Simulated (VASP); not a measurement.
# CuTe (zincblende type) (F-43m) in VASP: further runs

Runs on CuTe (zincblende type). Level: PBE. Tasks: single point.

All numbers are computed with VASP 6.6.1; they aren't measurements. Logs are shortened: lines on timing, memory, paths and dates and some standing lists are left out, and cuts for length are marked.

### Step 1. The cell of the first run

Symmetry: F-43m, No. 216, cubic system. The conventional cell has a = 5.696 Å, b = 5.696 Å, c = 5.696 Å, α = 90.00°, β = 90.00°, γ = 90.00°. Within 3.3 Å of Cu (site symmetry -43m) lie 4 Te at 2.47 Å. Within 3.3 Å of Te (site symmetry -43m) lie 4 Cu at 2.47 Å.

### Step 2. Single point, PBE (23.10 Å³/atom)

The input, INCAR:

```
SYSTEM = CuTe
ALGO = Normal
EDIFF = 1E-6
ENCUT = 600
GGA = PE
GGA_COMPAT = .False.
ISIF = 2
ISMEAR = -1
LASPH = .True.
LCHARG = .True.
LELF = .True.
LREAL = .False.
LVHAR = .True.
LWAVE = .False.
NBANDS = 16
NELM = 120
PREC = Accurate
SIGMA = 0.1
```

The input, KPOINTS:

```
k-points
0
Gamma
  12 12 12
  0 0 0
```

The input, POSCAR:

```
CuTe
1.0
    0.0000000000      2.8478701797      2.8478701797
    2.8478701797      0.0000000000      2.8478701797
    2.8478701797      2.8478701797      0.0000000000
Cu Te
1 1
Direct
    0.0000000000      0.0000000000      0.0000000000
    0.2500000000      0.2500000000      0.2500000000
```

Potentials or basis: VASP PAW PBE potentials, release 64 (Cu, Te).

Run with:

```sh
$ cat potpaw_PBE.64/Cu/POTCAR potpaw_PBE.64/Te/POTCAR > POTCAR
$ mpirun -np 1 vasp_std > vasp.out
```

OUTCAR:

```text
SYSTEM = CuTe
   EDIFF = 1E-6
   ENCUT = 600
   GGA = PE
   ISIF = 2
   ISMEAR = -1
   LASPH = .True.
   LREAL = .False.
   NELM = 120
   PREC = Accurate

 ion  position               nearest neighbor table
   1  0.000  0.000  0.000-   2 2.47   2 2.47   2 2.47   2 2.47
   2  0.250  0.250  0.250-   1 2.47   1 2.47   1 2.47   1 2.47

  LATTYP: Found a face centered cubic cell.
 ALAT       =     5.6957403594

  Lattice vectors:

 A1 = (   0.0000000000,   2.8478701797,   2.8478701797)
 A2 = (   2.8478701797,   0.0000000000,   2.8478701797)
 A3 = (   2.8478701797,   2.8478701797,   0.0000000000)

Analysis of symmetry for initial positions (statically):
=====================================================================
 Subroutine PRICEL returns:
 Original cell was already a primitive cell.

 Routine SETGRP: Setting up the symmetry group for a
 face centered cubic supercell.

 Subroutine GETGRP returns: Found 24 space group operations
 (whereof 24 operations were pure point group operations)
 out of a pool of 48 trial point group operations.

The static configuration has the point symmetry T_d .

Analysis of symmetry for dynamics (positions and initial velocities):
=====================================================================
 Subroutine PRICEL returns:
 Original cell was already a primitive cell.

 Routine SETGRP: Setting up the symmetry group for a
 face centered cubic supercell.

 Subroutine GETGRP returns: Found 24 space group operations
 (whereof 24 operations were pure point group operations)
 out of a pool of 48 trial point group operations.

The dynamic configuration has the point symmetry T_d .

 Subroutine INISYM returns: Found 24 space group operations
 (whereof 24 operations are pure point group operations),
 and found     1 'primitive' translations

----------------------------------------------------------------------------------------

                                     Primitive cell

  volume of cell :      46.1945

  direct lattice vectors                    reciprocal lattice vectors
     0.000000000  2.847870180  2.847870180    -0.175569801  0.175569801  0.175569801
     2.847870180  0.000000000  2.847870180     0.175569801 -0.175569801  0.175569801
     2.847870180  2.847870180  0.000000000     0.175569801  0.175569801 -0.175569801

  length of vectors
     4.027496632  4.027496632  4.027496632     0.304095815  0.304095815  0.304095815

  position of ions in fractional coordinates (direct lattice)
     0.000000000  0.000000000  0.000000000
     0.250000000  0.250000000  0.250000000

  ion indices of the primitive-cell ions
   primitive index   ion index
                 1           1
                 2           2

----------------------------------------------------------------------------------------

 KPOINTS: k-points

Automatic generation of k-mesh.
 Grid dimensions read from file:
 generate k-points for:   12   12   12

 Generating k-lattice:

  Cartesian coordinates                     Fractional coordinates (reciprocal lattice)
    -0.014630817  0.014630817  0.014630817     0.083333333  0.000000000  0.000000000
     0.014630817 -0.014630817  0.014630817     0.000000000  0.083333333  0.000000000
     0.014630817  0.014630817 -0.014630817     0.000000000  0.000000000  0.083333333

  Length of vectors
     0.025341318  0.025341318  0.025341318

  Shift w.r.t. Gamma in fractional coordinates (k-lattice)
     0.000000000  0.000000000  0.000000000

 Subroutine IBZKPT returns following result:
 ===========================================

 Found     72 irreducible k-points:

 Following reciprocal coordinates:
            Coordinates               Weight
  0.000000  0.000000  0.000000      1.000000
  0.083333  0.000000  0.000000      8.000000
  0.166667  0.000000  0.000000      8.000000
  0.250000  0.000000  0.000000      8.000000
  0.333333  0.000000  0.000000      8.000000
  0.416667  0.000000  0.000000      8.000000
[... 16 lines left out ...]
  0.500000  0.166667  0.000000     24.000000
 -0.416667  0.166667  0.000000     24.000000
 [... further k-points ...]
   k-points           NKPTS =     72   k-points in BZ     NKDIM =     72   number of bands    NBANDS=     16
   number of dos      NEDOS =    301   number of ions     NIONS =      2
   total plane-waves  NPLWV =  32768
   dimension x,y,z NGX =    32 NGY =   32 NGZ =   32
   dimension x,y,z NGXF=    64 NGYF=   64 NGZF=   64
   ions per type =               1   1
   NGX,Y,Z   is equivalent  to a cutoff of  13.21, 13.21, 13.21 a.u.
   NGXF,Y,Z  is equivalent  to a cutoff of  26.42, 26.42, 26.42 a.u.
 SYSTEM =  CuTe
   PREC   = accura    normal or accurate (medium, high low for compatibility)
   ISTART =      0    job   : 0-new  1-cont  2-samecut
   ICHARG =      2    charge: 1-file 2-atom 10-const
   ISPIN  =      1    spin polarized calculation?
   LNONCOLLINEAR =      F non collinear calculations
   LSORBIT =      F    spin-orbit coupling
   LASPH  =      T    aspherical Exc in radial PAW
   ENCUT  =  600.0 eV  44.10 Ry    6.64 a.u.   8.04  8.04  8.04*2*pi/ulx,y,z
   NELM   =    120;   NELMIN=  2; NELMDL= -5     # of ELM steps
   EDIFF  = 0.1E-05   stopping-criterion for ELM
   LREAL  =      F    real-space projection
   EDIFFG = 0.1E-04   stopping-criterion for IOM
   NSW    =      0    number of steps for IOM
   IBRION =     -1    ionic relax: 0-MD 1-quasi-New 2-CG
   NFREE  =      0    steps in history (QN), initial steepest desc. (CG)
   ISIF   =      2    stress and relaxation
   ISYM   =      2    0-nonsym 1-usesym 2-fastsym
   POTIM  = 0.5000    time-step for ionic-motion
   TEBEG  =    0.0;   TEEND  =   0.0 temperature during run
   PSTRESS=    0.0 pullay stress
   NELECT =      17.0000    total number of electrons
   NUPDOWN=      -1.0000    fix difference up-down
   EMIN   =  10.00;   EMAX   =-10.00  energy-range for DOS
   EFERMI =   0.00;   METHOD = LEGACY
   ISMEAR =    -1;   SIGMA  =   0.10  broadening in eV -4-tet -1-fermi 0-gaus
   EFERMI_NEDOS =   21; number of points for ismear=-14 and -15
   IALGO  =     38    algorithm
   IMIX   =      4    mixing-type and parameters
     AMIX     =   0.40;   BMIX     =  1.00
     AMIX_MAG =   1.60;   BMIX_MAG =  1.00
  volume/ion in A,a.u.               =      23.10       155.87
  Fermi-wavevector in a.u.,A,eV,Ry     =   1.173170  2.216970 18.726077  1.376328
  Thomas-Fermi vector in A             =   2.309587
   LORBIT       =      0    0 simple, 1 ext, 2 COOP (PROOUT), +10 PAW based schemes
   GGA     = PE    functional components
   LHFCALC =     F    Hartree Fock is set to
   AEXX    =    0.0000 exact exchange contribution
   IVDW    =     0    specifies the selected vdW correction
   LEPSILON=     F    determine dielectric tensor
   LRPA    =     F    only Hartree local field effects (RPA)
 non-spin polarized calculation
  energy-cutoff  :      600.00
  volume of cell :       46.19
 maximum number of plane-waves:      1572
   NGX = 17   NGY = 17   NGZ = 17

 number of electron      17.0000013 magnetization

 Free energy of the ion-electron system (eV)
  ---------------------------------------------------
  ext. energy  EPLUGINS =         0.00000000
  ---------------------------------------------------
  free energy    TOTEN  =        -6.83981747 eV

  energy without entropy =       -6.79596489  energy(sigma->0) =       -6.81789118

 E-fermi :   5.7683     XC(G=0):  -9.8850

 val. band max:        5.7554553422   @ k =   0.1667   0.1667   0.0000
 cond. band min:       5.7756389337   @ k =   0.1667   0.0833   0.0000
 fundamental gap:      0.0201835915
 Fermi energy:         5.7682899021

 k-point     1 :       0.0000    0.0000    0.0000
  band No.  band energies     occupation
      1      -6.7209      2.00000
      2       1.8976      2.00000
      3       1.8976      2.00000
      4       1.8976      2.00000
      5       2.8864      2.00000
      6       2.8864      2.00000
[... 8 lines left out ...]
     15      16.8936      0.00000
     16      16.8936      0.00000

 k-point     2 :       0.0833    0.0000    0.0000
  band No.  band energies     occupation
      1      -6.6569      2.00000
      2       1.8422      2.00000
      3       1.9095      2.00000
      4       1.9095      2.00000
      5       2.8826      2.00000
      6       2.8826      2.00000
[... 8 lines left out ...]
     15      16.1593      0.00000
     16      16.1593      0.00000

 k-point     3 :       0.1667    0.0000    0.0000
  band No.  band energies     occupation
      1      -6.4723      2.00000
      2       1.6720      2.00000
      3       1.9408      2.00000
      4       1.9408      2.00000
      5       2.8753      2.00000
      6       2.8753      2.00000
[... 8 lines left out ...]
     15      15.6038      0.00000
     16      15.7133      0.00000

 k-point     4 :       0.2500    0.0000    0.0000
  band No.  band energies     occupation
      1      -6.1933      2.00000
      2       1.3748      2.00000
      3       1.9799      2.00000
      4       1.9799      2.00000
      5       2.8735      2.00000
      6       2.8735      2.00000
[... 8 lines left out ...]
     15      15.6386      0.00000
     16      15.6386      0.00000

 k-point     5 :       0.3333    0.0000    0.0000
  band No.  band energies     occupation
      1      -5.8727      2.00000
      2       0.9615      2.00000
      3       2.0133      2.00000
      4       2.0133      2.00000
      5       2.8840      2.00000
      6       2.8840      2.00000
[... 8 lines left out ...]
     15      16.3320      0.00000
     16      16.3320      0.00000

 k-point     6 :       0.4167    0.0000    0.0000
  band No.  band energies     occupation
      1      -5.6009      2.00000
      2       0.5603      2.00000
      3       2.0330      2.00000
      4       2.0330      2.00000
      5       2.9014      2.00000
      6       2.9014      2.00000
[... 8 lines left out ...]
     15      17.4550      0.00000
     16      17.4550      0.00000

 k-point     7 :       0.5000    0.0000    0.0000
  band No.  band energies     occupation
      1      -5.4908      2.00000
      2       0.3899      2.00000
      3       2.0391      2.00000
      4       2.0391      2.00000
      5       2.9102      2.00000
      6       2.9102      2.00000
[... 8 lines left out ...]
     15      18.4105      0.00000
     16      18.4105      0.00000

 k-point     8 :       0.0833    0.0833    0.0000
  band No.  band energies     occupation
      1      -6.6354      2.00000
      2       1.8260      2.00000
      3       1.9133      2.00000
      4       1.9133      2.00000
      5       2.8707      2.00000
      6       2.8916      2.00000
[... 8 lines left out ...]
     15      15.6588      0.00000
     16      16.9721      0.00000

 k-point     9 :       0.1667    0.0833    0.0000
  band No.  band energies     occupation
      1      -6.4908      2.00000
      2       1.7005      2.00000
      3       1.9370      2.00000
      4       1.9392      2.00000
      5       2.8547      2.00000
      6       2.8939      2.00000
[... 8 lines left out ...]
     15      16.2522      0.00000
     16      16.5012      0.00000
[... 172 lines left out ...]
 k-point    19 :       0.1667    0.1667    0.0000
  band No.  band energies     occupation
      1      -6.3885      2.00000
      2       1.6148      2.00000
      3       1.9621      2.00000
      4       1.9621      2.00000
      5       2.8299      2.00000
      6       2.9057      2.00000
[... 8 lines left out ...]
     15      16.9865      0.00000
     16      17.2076      0.00000

 k-point    20 :       0.2500    0.1667    0.0000
  band No.  band energies     occupation
      1      -6.1790      2.00000
      2       1.4326      2.00000
      3       1.9914      2.00000
      4       2.0023      2.00000
      5       2.8118      2.00000
      6       2.9129      2.00000
[... 8 lines left out ...]
     15      17.1249      0.00000
     16      17.5689      0.00000

 k-point    21 :       0.3333    0.1667    0.0000
  band No.  band energies     occupation
      1      -5.8966      2.00000
      2       1.1747      2.00000
      3       1.9959      2.00000
      4       2.0463      2.00000
      5       2.8158      2.00000
      6       2.9196      2.00000
[... 8 lines left out ...]
     15      17.3437      0.00000
     16      17.4605      0.00000

 k-point    22 :       0.4167    0.1667    0.0000
  band No.  band energies     occupation
      1      -5.6044      2.00000
      2       0.8774      2.00000
      3       1.9635      2.00000
      4       2.0799      2.00000
      5       2.8462      2.00000
      6       2.9236      2.00000
[... 8 lines left out ...]
     15      17.9897      0.00000
     16      18.3316      0.00000

 k-point    23 :       0.5000    0.1667    0.0000
  band No.  band energies     occupation
      1      -5.3972      2.00000
      2       0.6500      2.00000
      3       1.9065      2.00000
      4       2.0962      2.00000
      5       2.8682      2.00000
      6       2.9146      2.00000
[... 8 lines left out ...]
     15      18.4460      0.00000
     16      18.4791      0.00000

 k-point    24 :      -0.4167    0.1667    0.0000
  band No.  band energies     occupation
      1      -5.3672      2.00000
      2       0.6353      2.00000
      3       1.8614      2.00000
      4       2.0956      2.00000
      5       2.8616      2.00000
      6       2.8879      2.00000
[... 8 lines left out ...]
     15      17.0847      0.00000
     16      17.7557      0.00000

 [... further k-points ...]
[... 5 lines left out ...]
  --------------------------------------------------------------------------------------
  -------------------------------------------------------------------------------------
  Total        2.2024509      2.2024509      2.2024509      0.0000000      0.0000000     -0.0000000
  in kB       76.3881981     76.3881981     76.3881981      0.0000000      0.0000000     -0.0000000
  external PRESSURE =      76.3881981 kB  Pullay stress =       0.0000000 kB

 VOLUME and BASIS-vectors are now :
 -----------------------------------------------------------------------------
  energy-cutoff  :      600.00
  volume of cell :       46.19
      direct lattice vectors                 reciprocal lattice vectors
     0.000000000  2.847870180  2.847870180    -0.175569801  0.175569801  0.175569801
     2.847870180  0.000000000  2.847870180     0.175569801 -0.175569801  0.175569801
     2.847870180  2.847870180  0.000000000     0.175569801  0.175569801 -0.175569801

 POSITION                                       TOTAL-FORCE (eV/Angst)
 -----------------------------------------------------------------------------------
      0.00000      0.00000      0.00000        -0.000000     -0.000000      0.000000
      1.42394      1.42394      1.42394         0.000000      0.000000     -0.000000
 -----------------------------------------------------------------------------------
    total drift:                                0.000001      0.000001      0.000001

  FREE ENERGIE OF THE ION-ELECTRON SYSTEM (eV)
  ---------------------------------------------------
  free  energy   TOTEN  =        -6.8398174666 eV

  energy  without entropy=       -6.7959648892  energy(sigma->0) =       -6.81789118
```

It took 33 s on 1 thread of Intel Xeon (Emerald Rapids), shared host; peak memory 0.22 GiB.

Results:

- Free energy: -6.8398 eV
- Pressure: 7.6 GPa
- Band gap on the k mesh: zero (an odd number of electrons rules out a gap without spin polarisation)

Levels at points of the mesh, in eV from the Fermi level:
```
           k point  band 7  band 8  band 9  band 10  band 11  band 12
(0.00, 0.00, 0.00)    1.58    1.58    1.58     3.76     5.64     5.64
(0.50, 0.00, 0.00)   -2.76    0.25    0.25     3.70     6.26     6.26
(0.50, 0.50, 0.00)   -2.62   -1.62   -1.62     3.24     3.59    12.36
```

Caveat: the cell stands under pressure; spin-orbit coupling is left out, which moves the levels of the heavy elements; an odd number of electrons without spin polarisation forces a metal; a magnetic or distorted state may lie lower.

### Step 3. Single point, PBE (10.27 Å³/atom)

This run uses another cell than the first one, of 10.27 Å³/atom.

The input, INCAR:

```
SYSTEM = CuTe
  PREC = Accurate
  ENCUT = 600
  EDIFF = 1E-6
  ISMEAR = -1
  SIGMA = 0.1
  LREAL = .FALSE.
  LASPH = .TRUE.
  NELM = 120
  ALGO = Normal
  ISIF = 2
  LWAVE = .FALSE.
  LCHARG = .FALSE.
  GGA = PE
  NBANDS = 16
  GGA_COMPAT = .FALSE.
```

The input, KPOINTS:

```
Automatic mesh
0
G
  12 12 12
  0 0 0
```

The input, POSCAR:

```
CuTe
1.0
    0.0000000000      2.1733317038      2.1733317038
    2.1733317038      0.0000000000      2.1733317038
    2.1733317038      2.1733317038      0.0000000000
Cu Te
1 1
Direct
    0.0000000000      0.0000000000      0.0000000000
    0.2500000000      0.2500000000      0.2500000000
```

Potentials or basis: VASP PAW PBE potentials, release 64 (Cu, Te).

Run with:

```sh
$ cat potpaw_PBE.64/Cu/POTCAR potpaw_PBE.64/Te/POTCAR > POTCAR
$ mpirun -np 1 vasp_std > vasp.out
```

Wall time 50 s (1 thread of Intel Xeon 8481C, shared host); peak memory 0.18 GiB.

Results (log left out):

| Property | Result |
| --- | --- |
| Free energy | 10.9972 eV |
| Pressure | 436.9 GPa |
| Band gap on the k mesh | zero (an odd number of electrons rules out a gap without spin polarisation) |

Levels at points of the mesh, in eV from the Fermi level:
| k point | band 5 | band 6 | band 7 | band 8 | band 9 | band 10 | band 11 | band 12 | band 13 | band 14 |
| --- | --- | --- | --- | --- | --- | --- | --- | --- | --- | --- |
| (0.00, 0.00, 0.00) | -8.62 | -8.62 | 5.30 | 5.30 | 5.30 | 6.34 | 6.34 | 6.34 | 9.09 | 10.15 |
| (0.50, 0.00, 0.00) | -8.59 | -8.59 | -7.76 | 0.90 | 0.90 | 5.40 | 6.96 | 6.96 | 9.82 | 15.78 |
| (0.50, 0.50, 0.00) | -8.83 | -8.74 | -6.60 | -4.92 | -4.92 | 3.06 | 3.19 | 17.13 | 19.08 | 19.31 |

Caveat: atoms lie so close that the PAW spheres overlap strongly, which falsifies energies and pressures; the cell stands under pressure; spin-orbit coupling is left out, which moves the levels of the heavy elements; an odd number of electrons without spin polarisation forces a metal; a magnetic or distorted state may lie lower.

The gap in the log of VASP goes by the Fermi energy; the results here count the filled bands.